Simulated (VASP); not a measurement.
Method: AM05 GGA, VASP's PBE PAW potentials (set 64) (plane waves; VASP).

VASP ran on this input.

### POSCAR
```
EuS
1
    0.0000000000     2.9850000000     2.9850000000
    2.9850000000     0.0000000000     2.9850000000
    2.9850000000     2.9850000000     0.0000000000
Eu S
1 1
Direct
  0.0000000000   0.0000000000   0.0000000000
  0.5000000000   0.5000000000   0.5000000000
```

**INCAR**
```
ALGO=Normal
EDIFF=1E-6
EDIFFG=-0.01
ENCUT=520
GGA=AM
IBRION=2
ISIF=3
ISMEAR=0
LASPH=.TRUE.
LCHARG=.FALSE.
LMAXMIX=6
LREAL=.FALSE.
LWAVE=.FALSE.
NELM=100
NSW=60
PREC=Accurate
SIGMA=0.05
SYSTEM=EuS
```

File KPOINTS:
```
Automatic mesh
0
Gamma
7 7 7
0 0 0
```

POTCAR, in this order: Eu_2 S (PBE.64 set). Program: vasp_std.

Output of the run:

### OUTCAR
```
 ion  position               nearest neighbor table
   1  0.000  0.000  0.000-   2 2.98   2 2.98   2 2.98   2 2.98   2 2.98   2 2.98
   2  0.500  0.500  0.500-   1 2.98   1 2.98   1 2.98   1 2.98   1 2.98   1 2.98
  LATTYP: Found a face centered cubic cell.
 ALAT       =     5.9700000000
 Subroutine PRICEL returns:
 Original cell was already a primitive cell.
 Subroutine GETGRP returns: Found 48 space group operations
The static configuration has the point symmetry O_h .
The dynamic configuration has the point symmetry O_h .
 Subroutine INISYM returns: Found 48 space group operations
 Subroutine IBZKPT returns following result:
 Found     20 irreducible k-points:

 Following reciprocal coordinates:
            Coordinates               Weight
  0.000000  0.000000  0.000000      1.000000
  0.142857  0.000000  0.000000      8.000000
  0.285714  0.000000  0.000000      8.000000
  0.428571  0.000000  0.000000      8.000000
  0.142857  0.142857  0.000000      6.000000
  0.285714  0.142857  0.000000     24.000000
  0.428571  0.142857  0.000000     24.000000
 -0.428571  0.142857  0.000000     24.000000
 -0.285714  0.142857  0.000000     24.000000
 -0.142857  0.142857  0.000000     12.000000
  0.285714  0.285714  0.000000      6.000000
  0.428571  0.285714  0.000000     24.000000
 -0.428571  0.285714  0.000000     24.000000
 -0.285714  0.285714  0.000000     12.000000
  0.428571  0.428571  0.000000      6.000000
 -0.428571  0.428571  0.000000     12.000000
  0.428571  0.285714  0.142857     24.000000
 -0.428571  0.285714  0.142857     48.000000
 -0.428571  0.428571  0.142857     24.000000
 -0.285714  0.428571  0.142857     24.000000
   k-points           NKPTS =     20   k-points in BZ     NKDIM =     20   number of bands    NBANDS=     11
   number of dos      NEDOS =    301   number of ions     NIONS =      2
   total plane-waves  NPLWV =  32768
   dimension x,y,z NGX =    32 NGY =   32 NGZ =   32
   dimension x,y,z NGXF=    64 NGYF=   64 NGZF=   64
   ions per type =               1   1
   PREC   = accura    normal or accurate (medium, high low for compatibility)
   ISTART =      0    job   : 0-new  1-cont  2-samecut
   ICHARG =      2    charge: 1-file 2-atom 10-const
   ISPIN  =      1    spin polarized calculation?
   LNONCOLLINEAR =      F non collinear calculations
   LSORBIT =      F    spin-orbit coupling
   INIWAV =      1    electr: 0-lowe 1-rand  2-diag
   ENCUT  =  520.0 eV  38.22 Ry    6.18 a.u.   7.85  7.85  7.85*2*pi/ulx,y,z
   NELM   =    100;   NELMIN=  2; NELMDL= -5     # of ELM steps
   EDIFF  = 0.1E-05   stopping-criterion for ELM
   LREAL  =      F    real-space projection
   NLSPLINE    = F    spline interpolate recip. space projectors
   LMAXMIX     =    6 max onsite mixed and CHGCAR
   VOSKOWN=      0    Vosko Wilk Nusair interpolation
   EDIFFG = -.1E-01   stopping-criterion for IOM
   NSW    =     60    number of steps for IOM
   NBLOCK =      1;   KBLOCK =     60    inner block; outer block
   IBRION =      2    ionic relax: 0-MD 1-quasi-New 2-CG
   NFREE  =      1    steps in history (QN), initial steepest desc. (CG)
   ISIF   =      3    stress and relaxation
   ISYM   =      2    0-nonsym 1-usesym 2-fastsym
   TEIN   =    0.0    initial temperature
   TEBEG  =    0.0;   TEEND  =   0.0 temperature during run
   SMASS  =  -3.00    Nose mass-parameter (am)
   PSTRESS=    0.0 pullay stress
   NELECT =      14.0000    total number of electrons
   EFERMI =   0.00;   METHOD = LEGACY
   ISMEAR =     0;   SIGMA  =   0.05  broadening in eV -4-tet -1-fermi 0-gaus
   IALGO  =     38    algorithm
   LDIAG  =      T    sub-space diagonalisation (order eigenvalues)
   IMIX   =      4    mixing-type and parameters
     AMIX     =   0.40;   BMIX     =  1.00
     AMIX_MAG =   1.60;   BMIX_MAG =  1.00
...
```

### OSZICAR
```
       N       E                     dE             d eps       ncg     rms          rms(c)
DAV:   1     0.724957351799E+02    0.72496E+02   -0.59579E+03   456   0.111E+03
DAV:   2    -0.441704178314E+01   -0.76913E+02   -0.72625E+02   658   0.296E+02
DAV:   3    -0.108466271929E+02   -0.64296E+01   -0.62323E+01   735   0.659E+01
DAV:   4    -0.109612506819E+02   -0.11462E+00   -0.11447E+00   706   0.747E+00
DAV:   5    -0.109624522654E+02   -0.12016E-02   -0.12009E-02   719   0.762E-01    0.125E+01
DAV:   6    -0.107109160804E+02    0.25154E+00   -0.78127E-01   696   0.510E+00    0.869E+00
DAV:   7    -0.107288284328E+02   -0.17912E-01   -0.13899E-01   768   0.257E+00    0.283E+00
DAV:   8    -0.107333712264E+02   -0.45428E-02   -0.19502E-02   642   0.950E-01    0.148E-01
DAV:   9    -0.107339481148E+02   -0.57689E-03   -0.84904E-04   628   0.254E-01    0.121E-01
DAV:  10    -0.107343821995E+02   -0.43408E-03   -0.65196E-04   533   0.182E-01    0.581E-02
DAV:  11    -0.107343812452E+02    0.95435E-06   -0.59802E-05   668   0.563E-02    0.131E-02
DAV:  12    -0.107343830688E+02   -0.18236E-05   -0.47610E-06   559   0.163E-02    0.790E-03
DAV:  13    -0.107343830356E+02    0.33259E-07   -0.11896E-06   642   0.107E-02
   1 F= -.10734383E+02 E0= -.10734383E+02  d E =-.107344E+02
       N       E                     dE             d eps       ncg     rms          rms(c)
DAV:   1    -0.114139894475E+02   -0.67961E+00   -0.12510E+01   599   0.350E+01    0.700E+00
DAV:   2    -0.109288972207E+02    0.48509E+00   -0.81394E-01   647   0.578E+00    0.265E+00
DAV:   3    -0.108106874243E+02    0.11821E+00   -0.24229E-01   675   0.414E+00    0.161E+00
DAV:   4    -0.108004164492E+02    0.10271E-01   -0.14914E-02   719   0.158E+00    0.104E+00
DAV:   5    -0.107980525352E+02    0.23639E-02   -0.86709E-03   702   0.108E+00    0.264E-01
DAV:   6    -0.107979649692E+02    0.87566E-04   -0.64010E-04   688   0.173E-01    0.346E-02
DAV:   7    -0.107979650895E+02   -0.12036E-06   -0.13097E-05   700   0.333E-02    0.171E-02
DAV:   8    -0.107979648446E+02    0.24490E-06   -0.81614E-07   331   0.770E-03
   2 F= -.10797965E+02 E0= -.10797965E+02  d E =-.635818E-01
       N       E                     dE             d eps       ncg     rms          rms(c)
DAV:   1    -0.108247984395E+02   -0.26833E-01   -0.45503E-01   628   0.662E+00    0.126E+00
DAV:   2    -0.108071715453E+02    0.17627E-01   -0.30168E-02   655   0.111E+00    0.541E-01
DAV:   3    -0.108027758469E+02    0.43957E-02   -0.88673E-03   678   0.802E-01    0.246E-01
DAV:   4    -0.108023898415E+02    0.38601E-03   -0.59339E-04   719   0.317E-01    0.168E-01
DAV:   5    -0.108023348832E+02    0.54958E-04   -0.23375E-04   699   0.176E-01    0.477E-02
DAV:   6    -0.108023297885E+02    0.50947E-05   -0.22667E-05   699   0.334E-02    0.444E-03
DAV:   7    -0.108023294704E+02    0.31802E-06   -0.31906E-07   319   0.692E-03
   3 F= -.10802329E+02 E0= -.10802329E+02  d E =-.679464E-01
```

### OUTCAR
```
------------------------ aborting loop because EDIFF is reached ----------------------------------------
  FORCE on cell =-STRESS in cart. coord.  units (eV):
  Direction    XX          YY          ZZ          XY          YZ          ZX
  --------------------------------------------------------------------------------------
  Total        0.0039105      0.0039105      0.0039105      0.0000000      0.0000000      0.0000000
  in kB        0.1286568      0.1286568      0.1286568      0.0000000      0.0000000      0.0000000
  external PRESSURE =       0.1286568 kB  Pullay stress =       0.0000000 kB
  volume of cell :       48.70
      direct lattice vectors                 reciprocal lattice vectors
    -0.000000000  2.898420716  2.898420716    -0.172507737  0.172507737  0.172507737
     2.898420716 -0.000000000  2.898420716     0.172507737 -0.172507737  0.172507737
     2.898420716  2.898420716  0.000000000     0.172507737  0.172507737 -0.172507737
  FREE ENERGIE OF THE ION-ELECTRON SYSTEM (eV)
  ---------------------------------------------------
  free  energy   TOTEN  =       -10.8023294704 eV

  energy  without entropy=      -10.8023294704  energy(sigma->0) =      -10.80232947

 reached required accuracy - stopping structural energy minimisation
```
(Selected blocks of OUTCAR.)

**CONTCAR**
```
EuS
   1.00000000000000
    -0.0000000000000000    2.8984207161216387    2.8984207161216387
     2.8984207161216387   -0.0000000000000000    2.8984207161216387
     2.8984207161216387    2.8984207161216387    0.0000000000000000
  Eu              S
     1     1
Direct
     0.0000000000000000    0.0000000000000000    0.0000000000000000
     0.5000000000000000    0.5000000000000000    0.5000000000000000
```

The 4f electrons are frozen in the core of the lanthanide potential, so 4f levels, which can set the real gap, and their magnetism are missing. Energy and stress use the plane-wave basis of the starting cell.

The compound is EuS in the rock salt structure. This run relaxes it. Symmetry was kept, so distortions that lower it aren't found.
